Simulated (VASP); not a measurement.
Method: r2SCAN meta-GGA, VASP's PBE PAW potentials (set 64) (plane waves; VASP).

VASP ran on this input.

File POSCAR:
```
ZrH2
1
    0.0000000000     2.3940853148     2.3940853148
    2.3940853148     0.0000000000     2.3940853148
    2.3940853148     2.3940853148     0.0000000000
Zr H
1 2
Direct
  0.0000000000   0.0000000000   0.0000000000
  0.7500000000   0.7500000000   0.7500000000
  0.2500000000   0.2500000000   0.2500000000
```

INCAR:
```
SYSTEM = ZrH2
PREC = Accurate
ENCUT = 480
EDIFF = 1E-7
NELM = 100
ALGO = Normal
LREAL = .FALSE.
LASPH = .TRUE.
ISMEAR = 1
SIGMA = 0.1
METAGGA = R2SCAN
LMIXTAU = .TRUE.
LMAXMIX = 4
LWAVE = .FALSE.
LCHARG = .FALSE.
ISIF = 2
```

### KPOINTS
```
K-points
0
gamma
  10 10 10
0 0 0
```

POTCAR, in this order: Zr_sv H (PBE.64 set). Program: vasp_std.

The resulting files:

OSZICAR:
```
       N       E                     dE             d eps       ncg     rms          rms(c)
DAV:   1     0.679933114385E+02    0.67993E+02   -0.76395E+03  1042   0.121E+03
DAV:   2    -0.348759733582E+02   -0.10287E+03   -0.10009E+03  1163   0.311E+02
DAV:   3    -0.388363257791E+02   -0.39604E+01   -0.39128E+01  1630   0.542E+01
DAV:   4    -0.389218049885E+02   -0.85479E-01   -0.85205E-01  1239   0.791E+00
DAV:   5    -0.389248445974E+02   -0.30396E-02   -0.30390E-02  1554   0.971E-01    0.191E+01
DAV:   6    -0.312655449481E+02    0.76593E+01   -0.46294E+00  1395   0.218E+01    0.559E+00
DAV:   7    -0.323819770819E+02   -0.11164E+01   -0.12363E+00  1318   0.938E+00    0.133E+00
DAV:   8    -0.312334481999E+02    0.11485E+01   -0.85037E-01  1416   0.958E+00    0.918E-01
DAV:   9    -0.315302755300E+02   -0.29683E+00   -0.48158E-01  1163   0.657E+00    0.419E-01
DAV:  10    -0.315397130173E+02   -0.94375E-02   -0.12061E-02  1315   0.109E+00    0.260E-01
DAV:  11    -0.315528086590E+02   -0.13096E-01   -0.45689E-03  1111   0.780E-01    0.122E-01
DAV:  12    -0.315420251869E+02    0.10783E-01   -0.14828E-02  1090   0.127E+00    0.801E-02
DAV:  13    -0.315420231459E+02    0.20410E-05   -0.33191E-04  1523   0.170E-01    0.798E-02
DAV:  14    -0.315420306963E+02   -0.75504E-05   -0.51650E-06  1231   0.239E-02    0.765E-02
DAV:  15    -0.315420777938E+02   -0.47097E-04   -0.20097E-04  1153   0.165E-01    0.169E-02
DAV:  16    -0.315420671151E+02    0.10679E-04   -0.31012E-05  1169   0.619E-02    0.143E-02
DAV:  17    -0.315420891822E+02   -0.22067E-04   -0.33557E-05  1134   0.698E-02    0.133E-02
DAV:  18    -0.315420831901E+02    0.59921E-05   -0.11905E-05  1154   0.433E-02    0.413E-03
DAV:  19    -0.315420824465E+02    0.74366E-06   -0.13656E-06  1487   0.125E-02    0.218E-03
DAV:  20    -0.315420823662E+02    0.80264E-07   -0.54593E-07  1205   0.860E-03
   1 F= -.31542082E+02 E0= -.31541966E+02  d E =-.350161E-03
```

File OUTCAR:
```
------------------------ aborting loop because EDIFF is reached ----------------------------------------
  FORCE on cell =-STRESS in cart. coord.  units (eV):
  Direction    XX          YY          ZZ          XY          YZ          ZX
  --------------------------------------------------------------------------------------
  Total        0.1345956      0.1345956      0.1345956     -0.0000000     -0.0000000     -0.0000000
  in kB        7.8576456      7.8576456      7.8576456     -0.0000000     -0.0000000     -0.0000000
  external PRESSURE =       7.8576456 kB  Pullay stress =       0.0000000 kB
  volume of cell :       27.44
      direct lattice vectors                 reciprocal lattice vectors
     0.000000000  2.394085315  2.394085315    -0.208848029  0.208848029  0.208848029
     2.394085315  0.000000000  2.394085315     0.208848029 -0.208848029  0.208848029
     2.394085315  2.394085315  0.000000000     0.208848029  0.208848029 -0.208848029
 POSITION                                       TOTAL-FORCE (eV/Angst)
 -----------------------------------------------------------------------------------
      0.00000      0.00000      0.00000        -0.000000     -0.000000     -0.000000
      3.59113      3.59113      3.59113         0.000000      0.000000      0.000000
      1.19704      1.19704      1.19704        -0.000000     -0.000000     -0.000000
 -----------------------------------------------------------------------------------
    total drift:                               -0.000000      0.000000     -0.000000
  FREE ENERGIE OF THE ION-ELECTRON SYSTEM (eV)
  ---------------------------------------------------
  free  energy   TOTEN  =       -31.5420823662 eV

  energy  without entropy=      -31.5417322057  energy(sigma->0) =      -31.54196565
```
(Selected blocks of OUTCAR.)

The structure comes from a computed database's ZrH2 entry (Fm-3m); how it stands against other phases isn't given here. It was relaxed first with PBE, not r2SCAN, and the cell isn't at zero pressure in this run.
